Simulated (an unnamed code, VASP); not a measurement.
# Cross-check of N2O between VASP and the unnamed code

Aim: how closely do two programs agree when they are given the same cell, functional and k mesh? The structure shown is the end of the VASP relaxation below.

Calculated with the unnamed code; plane waves, with VASP 6.6.1 beside it; single point at PBE.

## Step 1: The starting structure

The cell holds 3 atoms: 2 N and 1 O. Its edges and angles: a = 11.000 Å, b = 11.500 Å, c = 15.000 Å, α = 90.0°, β = 90.0°, γ = 90.0°. Vacuum lies along a, b and c.

Structure file:

```xyz
3
Lattice="11.0000 0.0000 0.0000 0.0000 11.5000 0.0000 0.0000 0.0000 15.0000" Properties=species:S:1:pos:R:3
N     5.5000    5.7500    6.3397
N     5.5000    5.7500    7.4858
O     5.5000    5.7500    8.6855
```

## Step 2: VASP: relaxation, PBE

This run makes the geometry at which the two programs are then compared.

Lines of VASP's logs that name or quote its potential files are left out.

The input, INCAR:

```
SYSTEM = N2O
PREC = Normal
ENCUT = 400
EDIFF = 1E-05
NELM = 120
ISMEAR = 0
SIGMA = 0.01
LREAL = Auto
ALGO = Fast
GGA = PE
NBANDS = 14
LORBIT = 11
LWAVE = .FALSE.
LCHARG = .FALSE.
NCORE = 4
IBRION = 2
NSW = 40
ISIF = 2
EDIFFG = -0.03
POTIM = 0.4
MAXMIX = 40
ISYM = 0
```

The input, POSCAR:

```
N2O
1.0
   11.0000000000      0.0000000000      0.0000000000
    0.0000000000     11.5000000000      0.0000000000
    0.0000000000      0.0000000000     15.0000000000
N O
2 1
Direct
    0.5000000000      0.5000000000      0.4187366700
    0.5000000000      0.5000000000      0.5007300000
    0.5000000000      0.5000000000      0.5812633300
```

The input, KPOINTS:

```
Automatic mesh
0
Gamma
1 1 1
0 0 0
```

Potentials, in the order of the species: N and O (PBE family, release 64).

On the command line:

```bash
> mpirun -np 4 vasp_gam
```

Numbers of over 12 decimals in the logs are rounded to 6 here.

Output:

```text
[banner, memory and clock lines left out]
running    4 mpi-ranks, on    1 nodes
 distrk:  each k-point on    4 cores,    1 groups
 distr:  one band on    4 cores,    1 groups

 POSCAR found type information on POSCAR N O
 POSCAR found :  2 types and       3 ions
|                                                                             |
|               ----> ADVICE to this user running VASP <----                  |
|                                                                             |
|     You have a (more or less) 'small supercell' and for smaller cells       |
|     it is recommended to use the reciprocal-space projection scheme!        |
|     The real-space optimization is not efficient for small cells and it     |
|     is also less accurate ...                                               |
|     Therefore, set LREAL=.FALSE. in the INCAR file.                         |
|                                                                             |

 LDA part: xc-table for (Slater+PW92), standard interpolation
 POSCAR, INCAR and KPOINTS ok, starting setup
 FFT: planning ... GRIDC
 FFT: planning ... GRID_SOFT
 FFT: planning ... GRID
 WAVECAR not read
 entering main loop
       N       E                     dE             d eps       ncg     rms          rms(c)
DAV:   1     0.128587410733E+03    0.12859E+03   -0.39097E+03    44   0.506E+02
DAV:   2     0.431744087803E+01   -0.12427E+03   -0.12295E+03    50   0.112E+02
DAV:   3    -0.211422478034E+02   -0.25460E+02   -0.25417E+02    40   0.832E+01
DAV:   4    -0.219945491205E+02   -0.85230E+00   -0.83596E+00    40   0.171E+01
DAV:   5    -0.220131614717E+02   -0.18612E-01   -0.18406E-01    28   0.228E+00    0.833E+00
RMM:   6    -0.212165545705E+02    0.79661E+00   -0.22883E+00    28   0.930E+00    0.466E+00
RMM:   7    -0.210923512694E+02    0.12420E+00   -0.33621E-01    28   0.428E+00    0.274E+00
RMM:   8    -0.210598648115E+02    0.32486E-01   -0.19840E-01    28   0.279E+00    0.139E+00
RMM:   9    -0.210473178161E+02    0.12547E-01   -0.57128E-02    28   0.167E+00    0.376E-01
RMM:  10    -0.210487323378E+02   -0.14145E-02   -0.14582E-02    28   0.784E-01    0.199E-01
RMM:  11    -0.210495630150E+02   -0.83068E-03   -0.24452E-03    28   0.370E-01    0.569E-02
RMM:  12    -0.210509192647E+02   -0.13562E-02   -0.70740E-04    30   0.161E-01    0.447E-02
RMM:  13    -0.210519141098E+02   -0.99485E-03   -0.22658E-04    28   0.884E-02    0.106E-02
RMM:  14    -0.210524386135E+02   -0.52450E-03   -0.97275E-05    26   0.488E-02    0.105E-02
RMM:  15    -0.210529889617E+02   -0.55035E-03   -0.13786E-04    26   0.509E-02    0.103E-02
RMM:  16    -0.210531487101E+02   -0.15975E-03   -0.28077E-05    23   0.267E-02    0.414E-03
RMM:  17    -0.210532422399E+02   -0.93530E-04   -0.24810E-05    23   0.203E-02    0.441E-03
RMM:  18    -0.210533002624E+02   -0.58023E-04   -0.51644E-06    20   0.127E-02    0.190E-03
RMM:  19    -0.210533061341E+02   -0.58717E-05   -0.11511E-06    16   0.619E-03
   1 F= -.21053306E+02 E0= -.21053306E+02  d E =-.210533E+02
[... from here on, the cycles between the ionic steps are left out ...]
   3 F= -.21132849E+02 E0= -.21132849E+02  d E =-.795425E-01
   4 F= -.21192050E+02 E0= -.21192050E+02  d E =-.138744E+00
   5 F= -.21325903E+02 E0= -.21325903E+02  d E =-.272597E+00
   6 F= -.21337363E+02 E0= -.21337363E+02  d E =-.284057E+00
   7 F= -.21337888E+02 E0= -.21337888E+02  d E =-.284582E+00
   8 F= -.21054394E+02 E0= -.21054394E+02  d E =0.283494E+00
   9 F= -.21392781E+02 E0= -.21392781E+02  d E =-.548922E-01
  10 F= -.21392805E+02 E0= -.21392805E+02  d E =-.549163E-01
  11 F= -.21379160E+02 E0= -.21379160E+02  d E =0.136452E-01
 trial-energy change:    0.013645  1 .order    0.013278   -0.004891    0.031446
 step:   0.0916(harm=  0.0965)  dis= 0.00108  next Energy=   -21.393117 (dE=-0.312E-03)
 bond charge predicted
       N       E                     dE             d eps       ncg     rms          rms(c)
DAV:   1    -0.213935891014E+02   -0.14429E-01   -0.54675E-01    28   0.625E+00    0.353E-01
RMM:   2    -0.213929416250E+02    0.64748E-03   -0.11256E-02    28   0.951E-01    0.468E-02
RMM:   3    -0.213930668487E+02   -0.12522E-03   -0.13042E-03    28   0.318E-01    0.723E-03
RMM:   4    -0.213931111731E+02   -0.44324E-04   -0.32683E-04    30   0.132E-01    0.154E-02
RMM:   5    -0.213931180158E+02   -0.68428E-05   -0.44521E-05    23   0.545E-02
  12 F= -.21393118E+02 E0= -.21393118E+02  d E =-.313314E-03
 curvature:  -0.05 expect dE=-0.214E-07 dE for cont linesearch -0.118E-07
 trial: gam=-0.00686 g(F)=  0.423E-06 g(S)=  0.000E+00 ort = 0.409E-04 (trialstep = 0.592E+00)
 search vector abs. value=  0.198E-06
 reached required accuracy - stopping structural energy minimisation
```

Parts of OUTCAR (step 2):

```text
ion  position               nearest neighbor table
   1  0.500  0.500  0.419-   2 1.23
   2  0.500  0.500  0.501-   3 1.21   1 1.23
   3  0.500  0.500  0.581-   2 1.21

 Found      1 irreducible k-points:

   k-points           NKPTS =      1   k-points in BZ     NKDIM =      1   number of bands    NBANDS=     14

   dimension x,y,z NGX =    54 NGY =   56 NGZ =   80
   dimension x,y,z NGXF=   108 NGYF=  112 NGZF=  160

   ENCUT  =  400.0 eV  29.40 Ry    5.42 a.u.  17.94 18.75 24.46*2*pi/ulx,y,z

   NELECT =      16.0000    total number of electrons

 k-points in reciprocal lattice and weights: Automatic mesh
   0.00000000  0.00000000  0.00000000       1.000

 average (electrostatic) potential at core
       1 -75.7042       2 -79.2957       3 -83.0506

 E-fermi :  -8.2243

 k-point     1 :       0.0000    0.0000    0.0000
  band No.  band energies     occupation
    ...
      4     -13.6950      2.00000
      5     -13.6937      2.00000
      6     -11.4071      2.00000
      7      -8.2828      2.00000
      8      -8.2815      2.00000
      9      -1.7128      0.00000
     10      -1.7118      0.00000
     11      -0.6678      0.00000
     12       0.3070      0.00000
     13       0.5255      0.00000
    ...

  Total       -1.8902398     -1.8163922     -1.4302393     -0.0000339      0.0000021      0.0000025
  in kB       -1.5960471     -1.5336930     -1.2076401     -0.0000287      0.0000018      0.0000021
  external PRESSURE =      -1.4457934 kB  Pullay stress =       0.0000000 kB

  energy-cutoff  :      400.00
  volume of cell :     1897.50
      direct lattice vectors                 reciprocal lattice vectors
    11.000000000  0.000000000  0.000000000     0.090909091  0.000000000  0.000000000
     0.000000000 11.500000000  0.000000000     0.000000000  0.086956522  0.000000000
     0.000000000  0.000000000 15.000000000     0.000000000  0.000000000  0.066666667

 POSITION                                       TOTAL-FORCE (eV/Angst)
 -----------------------------------------------------------------------------------
      5.50000      5.75000      6.33971        -0.000002      0.000003     -0.000835
      5.50000      5.75000      7.48578        -0.000000      0.000002      0.002643
      5.50000      5.75000      8.68546         0.000002     -0.000005     -0.001808
 -----------------------------------------------------------------------------------
    total drift:                                0.000002     -0.000002      0.003887

  FREE ENERGIE OF THE ION-ELECTRON SYSTEM (eV)
  ---------------------------------------------------
  free  energy   TOTEN  =       -21.3931180158 eV

  energy  without entropy=      -21.3931180158  energy(sigma->0) =      -21.39311802

 reached required accuracy - stopping structural energy minimisation

 total charge
# of ion       s       p       d       tot
------------------------------------------
    1        1.359   2.398   0.000   3.757
    2        1.287   2.669   0.000   3.956
    3        1.631   3.464   0.000   5.095
--------------------------------------------------
tot          4.277   8.531   0.000  12.808
```

## Step 3: unnamed code: single point, PBE

The unnamed code runs on its default PAW (the set named soft_2) files.

The same cell, functional, mesh and smearing now go to the unnamed code, which takes its cutoff from its data sets.

The input, input.yaml:

```yaml
crystal:
  lattice:
    - [11.0, 0.0, 0.0]
    - [0.0, 11.5, 0.0]
    - [0.0, 0.0, 15.0]
  atoms:
    - { symbol: "N", position: [0.5, 0.5, 0.42264757] }
    - { symbol: "N", position: [0.5, 0.5, 0.4990518] }
    - { symbol: O, position: [0.5, 0.50000001, 0.57903063] }
hamiltonian:
  xc: pbe
  pseudopotentials: { kind: paw }
kpoints:
  mp_grid: { grid: [1, 1, 1] }
scf:
  occupations: { method: gaussian, width: 0.01 }
  n_extra_bands: 4
output:
  forces: true
  eigenvalues: true
```

On the command line:

```bash
> dft run input.yaml --threads 4 --pin off --max-ram 9216MiB --backend cpu --events-out ev --progress --plain --runs-dir out
```

Output:

```text
scf.n_extra_bands = 4 over 8 filled bands (N_el = 16.0): the run solves 12 bands
Engine: dft, aarch64-unknown-linux-gnu
Pseudopotentials: kind: paw
Pseudopotential: N, paw, valence charge 5, recommended cutoff 420 eV (normal), N.paw
Pseudopotential: O, paw, valence charge 6, recommended cutoff 420 eV (normal), O.paw
Functional definition: PBE
  parameter kappa = 0.804
  parameter beta = 0.066725
  exchange = pbe_x(kappa = kappa, mu = beta*pi^2/3)
  correlation = pbe_c(beta = beta)
Crystal: 3 atoms, lattice volume = 1897.500 Å³
Basis set: ecut = 420 eV, 37133 PW (Γ), exchange–correlation on 150×160×216 points (8 copies of the dense FFT grid, shifted against one another)
Bands: 12, of which v1, the nominal top of the filled ones, is band 8 counted from 1 (7 counted from 0)
Symmetry: 4 space group operations
Space group: Pmm2 (ITA 25), of the structure as read, at distance tolerance 1.2e-4 Å
k-points: 1
Non-local potential: N, projectors of the file, l = 0: 2, l = 1: 2, l = 2: 1
Non-local potential: O, projectors of the file, l = 0: 2, l = 1: 2, l = 2: 1
PAW form: soft (Blöchl's): semilocal exchange-correlation on the pseudo side does not see the compensation charge
PAW one-centre angular grid: N, 110 points (default); XC on 64 Gauss nodes
PAW one-centre angular grid: O, 110 points (default); XC on 64 Gauss nodes
Initial density: superposition of atomic densities (neutral atoms: chi_scale 0, normalization atom), corrected by the library's trained network
Initial wavefunctions: pseudopotential atomic-orbital guess
Functional: x = pbe(κ = 0.804, μ = 0.219515), c = pbe(β = 0.066725)
SCF iter   1: F=—  HF=-1332.769216 eV  |F-HF|=—  |Δ(HF+E_count)|=         —  Δρ=1.82e-3  dr2=7.77e-2  ethr=1.77e-3  ⟨swp⟩=8.0  Hψ=91  notcnv=0
preconditioner: auto → Resta (q_TF=auto, 1.231 Å⁻¹)  ε∞=1.1  [insulator: Δε(μ)=6.665 eV  Ē_g=10.707 eV  σ=0.010 eV  W_gap=1.00  n_scr=56 (ndim 8)  ℏωp=3.0 eV  f_vac=0.946  D(μ)=0.00/eV (n_scr^D=0)  ε∞_Penn≈1.1  vacuum switching on, ρ_ref=8.3e-3 e/Å³]
SCF iter   2: F=—  HF=-1332.768794 eV  |F-HF|=—  |Δ(HF+E_count)|=   4.21e-4  Δρ=1.84e-3  dr2=5.55e-2  ethr=4.86e-4  ⟨swp⟩=3.0  Hψ=36  notcnv=0
SCF iter   3: F=—  HF=-1332.759400 eV  |F-HF|=—  |Δ(HF+E_count)|=   9.39e-3  Δρ=5.41e-4  dr2=6.29e-3  ethr=3.47e-4  ⟨swp⟩=2.0  Hψ=21  notcnv=0
SCF iter   4: F=—  HF=-1332.760347 eV  |F-HF|=—  |Δ(HF+E_count)|=   9.47e-4  Δρ=3.17e-4  dr2=1.61e-3  ethr=3.93e-5  ⟨swp⟩=4.0  Hψ=32  notcnv=0
SCF iter   5: F=—  HF=-1332.761431 eV  |F-HF|=—  |Δ(HF+E_count)|=   1.08e-3  Δρ=1.29e-4  dr2=2.20e-4  ethr=1.01e-5  ⟨swp⟩=4.0  Hψ=23  notcnv=0
SCF iter   6: F=—  HF=-1332.761817 eV  |F-HF|=—  |Δ(HF+E_count)|=   3.86e-4  Δρ=2.71e-5  dr2=8.85e-6  ethr=1.37e-6  ⟨swp⟩=4.0  Hψ=23  notcnv=0
SCF iter   7: F=—  HF=-1332.761905 eV  |F-HF|=—  |Δ(HF+E_count)|=   8.84e-5  Δρ=4.76e-6  dr2=1.89e-7  ethr=5.53e-8  ⟨swp⟩=4.0  Hψ=25  notcnv=0
SCF iter   8: F=-1332.761907 eV  HF=-1332.761907 eV  |F-HF|=4.63e-9  |Δ(HF+E_count)|=   1.90e-6  Δρ=7.56e-7  dr2=7.17e-9  ethr=6.25e-10  ⟨swp⟩=13.0  Hψ=71  notcnv=0
SCF 1 converged in 8 iterations: F = -1332.761907 eV  dr2 = 7.17e-9
  greatest PAW one-centre occupation: 0.881 electrons in one spin orbital (limit 2), on the O atom at site 2 (counted from 0), in its partial waves of l = 0
SCF converged after 8 iterations
Free energy (F): -1332.761907 eV
Harris-Foulkes:  -1332.761907 eV  (|F-HF|=4.63e-9)
Internal energy: -1332.761907 eV  (E = F + TS)
E sigma→0 (E₀):  -1332.761907 eV
Fermi energy:    -4.952992 eV
--- Per-component energies (eV) ---
  E_band       = -255.838547
  E_kinetic    = 427.567001
  E_local      = -2989.733957  (includes V_loc(G=0)·N_el)
  E_nonlocal   = 142.040921
  E_hartree    = 1238.218437
  E_xc         = -187.737557
  E_vxc        = -238.295916  (∫ρ·V_xc dr)
  E_paw        = -412.423432  (= ΣΔE_a)
  E_vpaw       = -73.859258  (= ΣTr[D̂ρ^β])
  E_aug_tail   = 0.002580  (compensation charges beyond the density's cutoff)
  E_ewald      = 449.304100
  E_smearing   = -0.000000  (= −TS)
  E_closure    = -0.000000  (closes the sum)
  Σ components = -1332.761907   (vs F -1332.761907, Δ=0.00e0)
--- Forces (eV/Å), atoms counted from 1 ---
  atom   1  N      0.00000000     0.00000000     1.02459893
  atom   2  N      0.00000000     0.00000000    -0.23582749
  atom   3  O      0.00000000     0.00000000    -0.78878021
  max |Σ_I F_I| component: 8.77e-6 eV/Å
--- Band table (eV) ---
  k-point 0: bands = [... 4 lower, -13.6244, -11.4249, -8.2219, -8.2218, -1.6842, -1.6839, -0.6088, 0.3792]
```

Run time: 1.7 s. Hardware: 4 threads of Arm Neoverse V1, shared host; peak memory 0.91 GiB.

## Step 4: Side by side

Known differences besides the PAW data sets themselves: the cutoff is 420 eV in the unnamed code and 400 eV in VASP (PREC = Normal, projectors in real space); VASP leaves aspherical gradient terms in its spheres out (LASPH is not set), the unnamed code keeps them. Total energies have different zeros and are not compared.

Compared:

```tsv
quantity	unnamed code	VASP	difference
gap on the k mesh (eV)	6.538	6.569	-0.031
```

At this near-relaxed geometry the largest component of a force difference is 1025 meV/Å.

## Step 5: Looking for the cause

The difference is large enough to ask for its cause, so further runs change the set-up of one program at a time, as the table lists.

```tsv
run	r.m.s. force difference (meV/Å)
as above	438
The unnamed code's larger PAW set (cutoff 900 eV)	460
norm-conserving potentials (cutoff 1240 eV)	448
```

Wall times of the further runs, in the table's order: the unnamed code 6.8 s and the unnamed code 7.4 s, on 4 threads of Arm Neoverse V1, shared host.

## Step 6: Results

```yaml
r_m_s_force_difference_single_point_pbe: 438 meV/Å
```

In words: The r.m.s. force difference is 438 meV/Å (single point, PBE), beyond the 12 meV/Å picked in this series as the mark of a large difference. For single point, PBE: no further run halves the r.m.s. force difference; only the unnamed code's side was varied, and the unnamed code's runs with other potentials lie closer to each other than to VASP, which for this quantity points to VASP's side; this was not tested here. How closely two codes agree says nothing of how well the functional describes the real material.

[Lines on the potential files, build, host, timing and source positions are cut from VASP's logs without a mark.]

[Logs are printed without paths, hosts, clocks, repeated set-up lines and the standing remarks that a program may print on its own settings, such as how far it seeks lower states.]

[Hosts, paths, dates, database ids (printed as entryN), source tags and the programs' standing remarks are cut or masked in the printed files.]
